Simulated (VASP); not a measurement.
# A VASP study of GdN (PBE + D3(BJ) + U): structure first, properties next, part 2 of 9

Wanted: the relaxed cell of GdN and its properties. The start is a cell from a database of measured crystal structures.

VASP 6.6.1, plane waves and PAW; the level of theory is named at each step.

So far. Step 2 (Magnetic start: ferromagnetic): The run ends ferromagnetic with a largest moment of 6.88 μB, and the mesh shows no gap.

The database entry behind the starting cell differs from later determinations by our own check (about 0.3 % long), so it need not match the best structure at ambient conditions.

## 3. Magnetic start: antiferromagnetic, q = (0, 0, 1/2)

This step: PBE with D3(BJ), DFT+U (Gd f 7 eV), spin-polarised from an antiferromagnetic start; plane waves and PAW (Gd, N) (VASP 6.6.1).

System of this step: GdN. It takes space group Fm-3m (No. 225, cubic). The conventional cell has a = 4.999 Å, b = 4.999 Å, c = 4.999 Å, α = 90.00°, β = 90.00°, γ = 90.00°. Gd has 6 N at 2.50 Å nearest. N has 6 Gd at 2.50 Å nearest. Farther neighbours and most contacts between anions are not listed.

Next, a pattern with opposite moments, which needs a doubled cell; q is given in the reciprocal vectors of the primitive cell.

INCAR

```
SYSTEM = GdN
PREC = Accurate
ENCUT = 520
EDIFF = 1E-06
NELM = 150
ISMEAR = 0
SIGMA = 0.05
LREAL = .FALSE.
ALGO = Normal
GGA = PE
IVDW = 12
NBANDS = 31
ISPIN = 2
MAGMOM = 7 -7 0 0
LDAU = .TRUE.
LDAUTYPE = 2
LDAUL = 3 -1
LDAUU = 7 0
LDAUJ = 0 0
LDAUPRINT = 1
LASPH = .TRUE.
LMAXMIX = 6
AMIX = 0.2
BMIX = 1E-04
AMIX_MAG = 0.8
BMIX_MAG = 1E-04
LORBIT = 11
LWAVE = .FALSE.
LCHARG = .FALSE.
KPAR = 4
ISIF = 2
```

POSCAR

```
GdN
1.0
    0.0000000000      2.4995000000      2.4995000000
    2.4995000000      0.0000000000      2.4995000000
    4.9990000000      4.9990000000      0.0000000000
Gd N
2 2
Direct
    0.0000000000      0.0000000000      0.0000000000
    0.0000000000      0.0000000000      0.5000000000
    0.5000000000      0.5000000000      0.2500000000
    0.5000000000      0.5000000000      0.7500000000
```

KPOINTS

```
Automatic mesh
0
Gamma
8 8 8
0 0 0
```

Potentials, in the order of the species: Gd and N (PBE family, release 64).

Launch:

```sh
$ mpirun -np 4 vasp_std
```

Output:

```text
[banner, memory and clock lines left out]
running    4 mpi-ranks, on    1 nodes
 distrk:  each k-point on    1 cores,    4 groups
 distr:  one band on    1 cores,    1 groups

 POSCAR found type information on POSCAR GdN
 POSCAR found :  2 types and       4 ions
 LDA part: xc-table for (Slater+PW92), standard interpolation
 POSCAR, INCAR and KPOINTS ok, starting setup
 FFT: planning ... GRIDC
 FFT: planning ... GRID_SOFT
 FFT: planning ... GRID
 WAVECAR not read
 entering main loop
       N       E                     dE             d eps       ncg     rms          rms(c)
DAV:   1     0.361350035925E+03    0.36135E+03   -0.15984E+04 11519   0.760E+03
DAV:   2     0.553471783081E+02   -0.30600E+03   -0.26479E+03 12091   0.603E+02
DAV:   3    -0.268183974520E+02   -0.82166E+02   -0.79140E+02 14339   0.318E+02
DAV:   4    -0.368785944763E+02   -0.10060E+02   -0.99869E+01 15669   0.995E+01
DAV:   5    -0.384531445069E+02   -0.15746E+01   -0.15723E+01 15793   0.358E+01    0.599E+01
DAV:   6    -0.437146150917E+02   -0.52615E+01   -0.25272E+01 13883   0.170E+02    0.756E+01
DAV:   7    -0.448825236143E+02   -0.11679E+01   -0.12492E+01 14711   0.282E+01    0.692E+01
DAV:   8    -0.451471590589E+02   -0.26464E+00   -0.11884E+00 15926   0.657E+00    0.612E+01
DAV:   9    -0.454351549799E+02   -0.28800E+00   -0.28743E-01 14408   0.105E+01    0.531E+01
DAV:  10    -0.455210491793E+02   -0.85894E-01   -0.32016E-01 14658   0.623E+00    0.334E+01
DAV:  11    -0.455192045599E+02    0.18446E-02   -0.97346E-02 15245   0.279E+00    0.249E+01
DAV:  12    -0.455499176981E+02   -0.30713E-01   -0.12509E-01 14616   0.392E+00    0.173E+01
DAV:  13    -0.455459267203E+02    0.39910E-02   -0.16947E-02 15957   0.238E+00    0.145E+01
DAV:  14    -0.455400366250E+02    0.58901E-02   -0.31890E-03 15712   0.865E-01    0.131E+01
DAV:  15    -0.455300961957E+02    0.99404E-02   -0.72847E-03 15573   0.107E+00    0.990E+00
DAV:  16    -0.455186395389E+02    0.11457E-01   -0.20531E-02 15968   0.163E+00    0.625E+00
DAV:  17    -0.455171795783E+02    0.14600E-02   -0.80266E-03 12987   0.373E-01    0.509E+00
DAV:  18    -0.455164936996E+02    0.68588E-03   -0.15676E-03 15864   0.735E-01    0.347E+00
DAV:  19    -0.455155937132E+02    0.89999E-03   -0.19173E-03 14805   0.347E-01    0.237E+00
DAV:  20    -0.455149636713E+02    0.63004E-03   -0.15697E-03 16008   0.403E-01    0.849E-01
DAV:  21    -0.455148664669E+02    0.97204E-04   -0.94091E-04 15822   0.240E-01    0.155E-01
DAV:  22    -0.455148847315E+02   -0.18265E-04   -0.20648E-04 14495   0.628E-02    0.175E-01
DAV:  23    -0.455148862373E+02   -0.15058E-05   -0.15532E-05 10169   0.242E-02    0.172E-01
DAV:  24    -0.455148881183E+02   -0.18810E-05   -0.16248E-05 11805   0.515E-02    0.138E-01
DAV:  25    -0.455148881265E+02   -0.82391E-08   -0.29885E-06  9551   0.177E-02
   1 F= -.47025995E+02 E0= -.47025897E+02  d E =-.197983E-03  mag=    -0.0000
```

It took 1.7 min on 4 MPI ranks of Intel Xeon 6975P-C (Granite Rapids), shared host; peak memory 1.5 GiB; 5.3 min of CPU time.

Parts of OUTCAR (step 3):

```text
  LATTYP: Found a trigonal (rhomboedric) cell.
 ALAT       =     6.1224996121
 COS(alpha) =     0.8333333333

 Subroutine GETGRP returns: Found 12 space group operations
 (whereof 12 operations were pure point group operations)

The static configuration has the point symmetry D_3d.

 Found     65 irreducible k-points:

   k-points           NKPTS =     65   k-points in BZ     NKDIM =     65   number of bands    NBANDS=     31

   dimension x,y,z NGX =    28 NGY =   28 NGZ =   54
   dimension x,y,z NGXF=    56 NGYF=   56 NGZF=  108

   ENCUT  =  520.0 eV  38.22 Ry    6.18 a.u.   6.57  6.57 13.14*2*pi/ulx,y,z

   NELECT =      46.0000    total number of electrons

atom =   1  type =  1  l = 3

 onsite density matrix

spin component  1

  0.9926  0.0000  0.0013  0.0000  0.0000  0.0000  0.0000
  0.0000  0.9895  0.0000  0.0000  0.0000 -0.0000 -0.0000
  0.0013  0.0000  0.9919  0.0000  0.0000 -0.0000 -0.0000
  0.0000  0.0000  0.0000  0.9936  0.0000  0.0000 -0.0000
  0.0000  0.0000  0.0000  0.0000  0.9919  0.0000 -0.0013
  0.0000 -0.0000 -0.0000  0.0000  0.0000  0.9909  0.0000
  0.0000 -0.0000 -0.0000 -0.0000 -0.0013  0.0000  0.9926

spin component  2

  0.0067 -0.0000  0.0028 -0.0000 -0.0001 -0.0000 -0.0000
 -0.0000  0.0004 -0.0000 -0.0000 -0.0000 -0.0000  0.0000
  0.0028 -0.0000  0.0052  0.0000 -0.0000  0.0001  0.0001
 -0.0000 -0.0000  0.0000  0.0089  0.0000 -0.0000  0.0000
 -0.0001 -0.0000 -0.0000  0.0000  0.0052 -0.0001 -0.0028
 -0.0000 -0.0000  0.0001 -0.0000 -0.0001  0.0030 -0.0000
 -0.0000  0.0000  0.0001  0.0000 -0.0028 -0.0000  0.0067

 occupancies and eigenvectors

  o =  0.0004  v =  0.0000  0.0000  0.0000  0.0000  0.0000  0.0000  0.0000 -0.0005 -1.0000 -0.0004 -0.0006 -0.0004  0.0000  0.0005      0.0000  0.0000  0.0000  0.0000  0.0000  0.0000  0.0000  0.0000  0.0000  0.0000  0.0000  0.0000  0.0000  0.0000
  o =  0.0029  v =  0.0000  0.0000  0.0000  0.0000  0.0000  0.0000  0.0000  0.3536  0.0000 -0.4564 -0.0000  0.4564  0.5774  0.3536      0.0000  0.0000  0.0000  0.0000  0.0000  0.0000  0.0000  0.0000  0.0000  0.0000  0.0000  0.0000  0.0000  0.0000
  o =  0.0031  v =  0.0000  0.0000  0.0000  0.0000  0.0000  0.0000  0.0000 -0.3011  0.0000  0.3785 -0.0009 -0.2548  0.8115 -0.2064      0.0000  0.0000  0.0000  0.0000  0.0000  0.0000  0.0000  0.0000  0.0000  0.0000  0.0000  0.0000  0.0000  0.0000
  o =  0.0031  v =  0.0000  0.0000  0.0000  0.0000  0.0000  0.0000  0.0000  0.3992 -0.0000 -0.5228  0.0077 -0.5931  0.0900 -0.4554      0.0000  0.0000  0.0000  0.0000  0.0000  0.0000  0.0000  0.0000  0.0000  0.0000  0.0000  0.0000  0.0000  0.0000
  o =  0.0088  v =  0.0000  0.0000  0.0000  0.0000  0.0000  0.0000  0.0000  0.4564 -0.0011  0.3536  0.5773  0.3536  0.0000 -0.4564      0.0000  0.0000  0.0000  0.0000  0.0000  0.0000  0.0000  0.0000  0.0000  0.0000  0.0000  0.0000  0.0000  0.0000
  o =  0.0090  v =  0.0000  0.0000  0.0000  0.0000  0.0000  0.0000  0.0000 -0.6411  0.0000 -0.4976  0.3283  0.3009 -0.0071 -0.3782      0.0000  0.0000  0.0000  0.0000  0.0000  0.0000  0.0000  0.0000  0.0000  0.0000  0.0000  0.0000  0.0000  0.0000
  o =  0.0090  v =  0.0000  0.0000  0.0000  0.0000  0.0000  0.0000  0.0000  0.0755  0.0000  0.0487 -0.7476  0.3994 -0.0031 -0.5231      0.0000  0.0000  0.0000  0.0000  0.0000  0.0000  0.0000  0.0000  0.0000  0.0000  0.0000  0.0000  0.0000  0.0000
  o =  0.9895  v =  0.0023 -1.0000  0.0018  0.0030  0.0018 -0.0000 -0.0023  0.0000  0.0000  0.0000  0.0000  0.0000  0.0000  0.0000      0.0000  0.0000  0.0000  0.0000  0.0000  0.0000  0.0000  0.0000  0.0000  0.0000  0.0000  0.0000  0.0000  0.0000
  o =  0.9909  v =  0.3095 -0.0000 -0.4049 -0.0006  0.2376 -0.8073  0.1792  0.0000  0.0000  0.0000  0.0000  0.0000  0.0000  0.0000      0.0000  0.0000  0.0000  0.0000  0.0000  0.0000  0.0000  0.0000  0.0000  0.0000  0.0000  0.0000  0.0000  0.0000
  o =  0.9909  v = -0.3927  0.0000  0.5027  0.0041  0.6002 -0.1224  0.4668  0.0000  0.0000  0.0000  0.0000  0.0000  0.0000  0.0000      0.0000  0.0000  0.0000  0.0000  0.0000  0.0000  0.0000  0.0000  0.0000  0.0000  0.0000  0.0000  0.0000  0.0000
  o =  0.9910  v = -0.3536 -0.0000  0.4564  0.0000 -0.4564 -0.5774 -0.3536  0.0000  0.0000  0.0000  0.0000  0.0000  0.0000  0.0000      0.0000  0.0000  0.0000  0.0000  0.0000  0.0000  0.0000  0.0000  0.0000  0.0000  0.0000  0.0000  0.0000  0.0000
  o =  0.9936  v =  0.5001 -0.0000  0.3841  0.1339 -0.4670 -0.0041  0.6053  0.0000  0.0000  0.0000  0.0000  0.0000  0.0000  0.0000      0.0000  0.0000  0.0000  0.0000  0.0000  0.0000  0.0000  0.0000  0.0000  0.0000  0.0000  0.0000  0.0000  0.0000
  o =  0.9936  v = -0.4081  0.0000 -0.3201  0.8054 -0.1787  0.0007  0.2243  0.0000  0.0000  0.0000  0.0000  0.0000  0.0000  0.0000      0.0000  0.0000  0.0000  0.0000  0.0000  0.0000  0.0000  0.0000  0.0000  0.0000  0.0000  0.0000  0.0000  0.0000
  o =  0.9936  v = -0.4564 -0.0051 -0.3535 -0.5773 -0.3535 -0.0000  0.4564  0.0000  0.0000  0.0000  0.0000  0.0000  0.0000  0.0000      0.0000  0.0000  0.0000  0.0000  0.0000  0.0000  0.0000  0.0000  0.0000  0.0000  0.0000  0.0000  0.0000  0.0000

atom =   2  type =  1  l = 3

 onsite density matrix

spin component  1

spin component  2

  0.9926  0.0000  0.0013  0.0000  0.0000  0.0000  0.0000
  0.0000  0.9895  0.0000  0.0000  0.0000  0.0000 -0.0000
  0.0013  0.0000  0.9919  0.0000  0.0000 -0.0000 -0.0000
[...]
o =  0.0090  v =  0.3657 -0.0000  0.2751 -0.8144  0.2130  0.0006 -0.2864  0.0000  0.0000  0.0000  0.0000  0.0000  0.0000  0.0000      0.0000  0.0000  0.0000  0.0000  0.0000  0.0000  0.0000  0.0000  0.0000  0.0000  0.0000  0.0000  0.0000  0.0000
  o =  0.0090  v =  0.5319 -0.0000  0.4175  0.0582 -0.4524  0.0077  0.5785  0.0000  0.0000  0.0000  0.0000  0.0000  0.0000  0.0000      0.0000  0.0000  0.0000  0.0000  0.0000  0.0000  0.0000  0.0000  0.0000  0.0000  0.0000  0.0000  0.0000  0.0000
  o =  0.9895  v =  0.0000  0.0000  0.0000  0.0000  0.0000  0.0000  0.0000  0.0023 -1.0000  0.0018  0.0030  0.0018  0.0000 -0.0023      0.0000  0.0000  0.0000  0.0000  0.0000  0.0000  0.0000  0.0000  0.0000  0.0000  0.0000  0.0000  0.0000  0.0000
  o =  0.9909  v =  0.0000  0.0000  0.0000  0.0000  0.0000  0.0000  0.0000 -0.4331  0.0000  0.5557  0.0041  0.5598 -0.0051  0.4362      0.0000  0.0000  0.0000  0.0000  0.0000  0.0000  0.0000  0.0000  0.0000  0.0000  0.0000  0.0000  0.0000  0.0000
  o =  0.9909  v =  0.0000  0.0000  0.0000  0.0000  0.0000  0.0000  0.0000  0.2499  0.0000 -0.3284 -0.0000  0.3214 -0.8165  0.2444      0.0000  0.0000  0.0000  0.0000  0.0000  0.0000  0.0000  0.0000  0.0000  0.0000  0.0000  0.0000  0.0000  0.0000
  o =  0.9910  v =  0.0000  0.0000  0.0000  0.0000  0.0000  0.0000  0.0000  0.3536  0.0000 -0.4564  0.0000  0.4564  0.5774  0.3536      0.0000  0.0000  0.0000  0.0000  0.0000  0.0000  0.0000  0.0000  0.0000  0.0000  0.0000  0.0000  0.0000  0.0000
  o =  0.9936  v =  0.0000  0.0000  0.0000  0.0000  0.0000  0.0000  0.0000  0.3407 -0.0000  0.2684 -0.8159  0.2370 -0.0002 -0.3000      0.0000  0.0000  0.0000  0.0000  0.0000  0.0000  0.0000  0.0000  0.0000  0.0000  0.0000  0.0000  0.0000  0.0000
  o =  0.9936  v =  0.0000  0.0000  0.0000  0.0000  0.0000  0.0000  0.0000 -0.5482  0.0000 -0.4219 -0.0297  0.4403  0.0041 -0.5716      0.0000  0.0000  0.0000  0.0000  0.0000  0.0000  0.0000  0.0000  0.0000  0.0000  0.0000  0.0000  0.0000  0.0000
  o =  0.9936  v =  0.0000  0.0000  0.0000  0.0000  0.0000  0.0000  0.0000 -0.4564 -0.0051 -0.3535 -0.5773 -0.3535 -0.0000  0.4564      0.0000  0.0000  0.0000  0.0000  0.0000  0.0000  0.0000  0.0000  0.0000  0.0000  0.0000  0.0000  0.0000  0.0000

 E-fermi :   3.7069

 spin component 1
 k-point     1 :       0.0000    0.0000    0.0000
  band No.  band energies     occupation
    ...
     19       1.4214      1.00000
     20       1.4214      1.00000
     21       3.6671      0.86974
     22       3.6730      0.83117
     23       3.6730      0.83117
     24       6.7147      0.00000
     25       6.7147      0.00000
     26       6.7217      0.00000
     27       7.3049      0.00000
     28       8.7666      0.00000
    ...

 k-point     2 :       0.1250    0.0000    0.0000
  band No.  band energies     occupation
    ...
     19       1.6110      1.00000
     20       1.6782      1.00000
     21       2.7895      1.00000
     22       3.1885      1.00000
     23       3.1926      1.00000
     24       6.7433      0.00000
     25       7.0274      0.00000
     26       7.0802      0.00000
     27       8.0712      0.00000
     28       8.2087      0.00000
    ...

 k-point     3 :       0.2500    0.0000    0.0000
  band No.  band energies     occupation
    ...
     19       1.3264      1.00000
     20       2.0628      1.00000
     21       2.2578      1.00000
     22       2.3385      1.00000
     23       2.4121      1.00000
     24       6.0765      0.00000
     25       7.1402      0.00000
     26       8.0049      0.00000
     27       8.1070      0.00000
     28       9.1496      0.00000
    ...

 k-point     4 :       0.3750    0.0000    0.0000
  band No.  band energies     occupation
    ...
     19       1.6582      1.00000
     20       1.6606      1.00000
     21       2.2750      1.00000
     22       2.6804      1.00000
     23       3.0949      1.00000
     24       4.6338      0.00000
     25       8.0035      0.00000
     26       8.9667      0.00000
     27       9.0584      0.00000
     28       9.2468      0.00000
    ...

 Edisp (eV)   -1.51111

  Total      -1.14364    -1.14364    -1.14364     0.02634    -0.02634    -0.02634
  in kB     -29.33459   -29.33459   -29.33459     0.67574    -0.67574    -0.67574
  external pressure =      -29.33 kB  Pullay stress =        0.00 kB

  energy-cutoff  :      520.00
  volume of cell :       62.46
      direct lattice vectors                 reciprocal lattice vectors
     0.000000000  2.499500000  2.499500000    -0.200040008  0.200040008  0.200040008
     2.499500000  0.000000000  2.499500000     0.200040008 -0.200040008  0.200040008
     4.999000000  4.999000000  0.000000000     0.100020004  0.100020004 -0.100020004

 POSITION                                       TOTAL-FORCE (eV/Angst)
 -----------------------------------------------------------------------------------
      0.00000      0.00000      0.00000        -0.000000     -0.000000      0.000000
      2.49950      2.49950      0.00000        -0.000000      0.000000     -0.000000
      2.49950      2.49950      2.49950        -0.000000     -0.000000     -0.000000
      4.99900      4.99900      2.49950         0.000000      0.000000      0.000000
 -----------------------------------------------------------------------------------
    total drift:                                0.000000      0.000000     -0.000000

  FREE ENERGIE OF THE ION-ELECTRON SYSTEM (eV)
  ---------------------------------------------------
  free  energy   TOTEN  =       -47.0259954921 eV

  energy  without entropy=      -47.0257975095  energy(sigma->0) =      -47.02589650

 total charge
# of ion       s       p       d       f       tot
--------------------------------------------------
    1        2.035   5.669   0.536   6.972  15.213
    2        2.035   5.669   0.536   6.972  15.213
    3        1.248   2.388   0.000   0.000   3.636
    4        1.248   2.388   0.000   0.000   3.636
--------------------------------------------------
tot          6.567  16.114   1.072  13.944  37.698

 magnetization (x)
# of ion       s       p       d       f       tot
--------------------------------------------------
    1       -0.004  -0.084   0.056   6.902   6.868
    2        0.004   0.084  -0.056  -6.902  -6.868
    3        0.000   0.000   0.000   0.000   0.000
    4        0.000   0.000   0.000   0.000   0.000
--------------------------------------------------
tot          0.000   0.000   0.000   0.000   0.000

[... 6 further parts left out ...]
```

The gap is read on the k-mesh alone, so it is an upper bound where the band edges lie off the mesh, and a coarse mesh can show a gap where there is none. The gap is under twice the smearing width, so the edge states are partly filled and the run can't tell a small gap from a semimetal. At this level the cell is under a tension of 2.9 GPa, so at these settings it is away from equilibrium.

This step gave:

| Property | Result |
| --- | --- |
| SCF cycles | 25 |
| electrons | 46 |
| bands | 31 |
| irreducible k-points | 65 |
| symmetry operations | 12 |
| free energy (TOTEN) | -47.03 eV |
| energy at zero smearing | -47.03 eV |
| Fermi energy | 3.707 eV |
| pressure | -2.933 GPa |
| metallic, judged on the points sampled | no |
| valence top at k | 0, 0, 0 |
| conduction bottom at k | 0.5, 0, 0 |
| least direct gap at k | 0.5, 0, 0 |
| gap on the k-mesh | 0.06960 eV |
| least direct gap on the k-mesh | 0.3033 eV |

Spin moment in the PAW sphere by atom:

```csv
atom,spin moment in the PAW sphere (μB)
Gd1,6.87
Gd2,-6.87
N3,0.00
N4,0.00
```

The energy lies +2.1 meV an atom from the first pattern. The run ends antiferromagnetic with a largest moment of 6.87 μB, and the mesh shows a gap of 0.07 eV.

[end of part 2 of 9]

[Lines on the potential files, build, host, timing and source positions are cut from VASP's logs without a mark.]

[Logs are printed without paths, hosts, clocks, repeated set-up lines and the standing remarks that a program may print on its own settings, such as how far it seeks lower states.]

[Hosts, paths, dates, database ids (printed as entryN), source tags and the programs' standing remarks are cut or masked in the printed files.]

[A measured line is paired with the nearest computed mode of its activity, which favours agreement.]

[In band tables of VASP the shares of atoms and orbitals are scaled to a sum of 1 inside the atoms' spheres.]
